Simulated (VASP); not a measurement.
Here is the system:

```
Tb
1.0
    1.82172    -3.15532     0.00000
    1.82172     3.15532     0.00000
    0.00000     0.00000     5.64697
Tb
2
Direct
  0.33333   0.66667   0.25000
  0.66667   0.33333   0.75000
```

These are PBE GGA, VASP's PBE PAW potentials (set 64) (plane waves; VASP 6.6.1) values and carry that method's errors. Settings: 480 eV cut-off, 10×10×6 Γ-centred mesh, first-order Methfessel-Paxton smearing of 0.10 eV, potentials Tb_3.

The 4f electrons are frozen in the core of the lanthanide potential, so the 4f levels and their magnetism are missing, and the runs are not spin-polarised, though real Tb is a magnetic metal.

Each row applies one change to this cell, which was relaxed at other settings and keeps the small stress of the first row; at a fixed cut-off the stress holds a Pulay part, so it need not integrate to ΔE exactly. Stress is in GPa, positive when the cell is compressed.

| change | ΔE (meV/atom) | σxx | σyy | σzz | largest shear component, with its sign (GPa) | largest force (eV/Å) |
|---|---|---|---|---|---|---|
| none | 0.0 | 0.05 | 0.05 | 0.02 | 0.00 | 0.000 |
| biaxial strain of +2.0 % in the xz plane | 7.6 | -1.79 | -0.69 | -1.94 | 0.00 | 0.025 |
| uniaxial strain of -1.0 % along y | 0.8 | 0.17 | 0.77 | 0.30 | 0.00 | 0.014 |
| isotropic strain of -2.0 % | ___ | ___ | ___ | ___ | ___ | ___ |
| atom 1 (Tb) moved by 0.200 Å along y | 10.7 | 0.43 | -0.93 | 0.41 | 0.00 | 0.202 |
| isotropic strain of +4.0 % | 52.6 | -3.83 | -3.83 | -4.19 | 0.00 | 0.000 |
| atom 2 (Tb) moved by -0.075 Å along z | ___ | ___ | ___ | ___ | ___ | ___ |
| biaxial strain of -0.5 % in the xy plane | 0.5 | 0.46 | 0.46 | 0.30 | 0.00 | 0.000 |
| atom 1 (Tb) moved by 0.100 Å along x | 3.2 | -0.03 | -0.06 | 0.13 | 0.35 | 0.121 |

Question: Fill in the missing entries.

Answer: 
- isotropic strain of -2.0 %, ΔE (meV/atom): 15.4
- isotropic strain of -2.0 %, σxx: 2.50
- isotropic strain of -2.0 %, σyy: 2.50
- isotropic strain of -2.0 %, σzz: 3.00
- isotropic strain of -2.0 %, largest shear component, with its sign (GPa): 0.00
- isotropic strain of -2.0 %, largest force (eV/Å): 0.000
- atom 2 (Tb) moved by -0.075 Å along z, ΔE (meV/atom): 5.0
- atom 2 (Tb) moved by -0.075 Å along z, σxx: -0.04
- atom 2 (Tb) moved by -0.075 Å along z, σyy: -0.04
- atom 2 (Tb) moved by -0.075 Å along z, σzz: 0.20
- atom 2 (Tb) moved by -0.075 Å along z, largest shear component, with its sign (GPa): 0.00
- atom 2 (Tb) moved by -0.075 Å along z, largest force (eV/Å): 0.263

The compound is Tb in the hcp structure.
